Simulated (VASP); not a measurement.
The input files of a VASP run:

**KPOINTS**
```
K-points
0
Gamma
4 4 4
```

**INCAR**
```
SYSTEM = Ca(CdP)2
PREC = Accurate
NELM = 100   ! most electronic steps
LASPH = .TRUE.   ! aspherical one-centre terms
EDIFF = 1E-6   ! SCF stop (eV)
LMAXMIX = 4
LWAVE = .TRUE.
LCHARG = .FALSE.
SIGMA = 0.05
ENCUT = 400   ! plane-wave cut-off (eV)
GGA = PE   ! PBE
ALGO = Normal   ! blocked Davidson
ISMEAR = 0
LREAL = .FALSE.   ! projection in real space or not
```

### POSCAR
```
Ca(CdP)2
1
    4.3082435065     0.0000000000     0.0000000000
   -2.1541217533     3.7310488269     0.0000000000
    0.0000000000     0.0000000000     7.0417184714
Ca Cd P
1 2 2
Direct
  0.0000000000   0.0000000000   0.0000000000
  0.3333330000   0.6666670000   0.6384254892
  0.6666670000   0.3333330000   0.3615745108
  0.6666670000   0.3333330000   0.7619265570
  0.3333330000   0.6666670000   0.2380734430
```

POTCAR, in this order: Ca_sv Cd P (PBE.64 set). Program: vasp_std.

Question: Write an equivalent input for the unnamed code.

Answer: One equivalent input (not run):
Unnamed-code input:
```yaml
crystal:
  lattice:
    - [4.3082435, 0.0000000, 0.0000000]
    - [-2.1541218, 3.7310488, 0.0000000]
    - [0.0000000, 0.0000000, 7.0417185]
  atoms:
    - { symbol: Ca, position: [0.0000000, 0.0000000, 0.0000000] }
    - { symbol: Cd, position: [0.3333330, 0.6666670, 0.6384255] }
    - { symbol: Cd, position: [0.6666670, 0.3333330, 0.3615745] }
    - { symbol: P, position: [0.6666670, 0.3333330, 0.7619266] }
    - { symbol: P, position: [0.3333330, 0.6666670, 0.2380734] }
kpoints:
  mp_grid: { grid: [4, 4, 4] }
hamiltonian:
  xc: pbe
  pseudopotentials: { kind: paw }
scf:
  occupations: { method: gaussian, width: 0.05 }
  max_iter: 100
output: { forces: true, stress: true, eigenvalues: true }
```
What does not carry over: each code has its own PAW files, so the cut-off isn't converted (ENCUT is set for VASP's; basis.ecutwfc is left out, and the unnamed code then takes the one that its files recommend); the unnamed code stops its SCF on the density residual and VASP on the energy change (EDIFF).

The structure comes from a computed database's CaCd2P2 entry (P-3m1); how it stands against other phases isn't given here. It was relaxed first. The k-mesh is coarse (spacing up to 0.42 per Å, 2π included), so the numbers may not be converged in it.
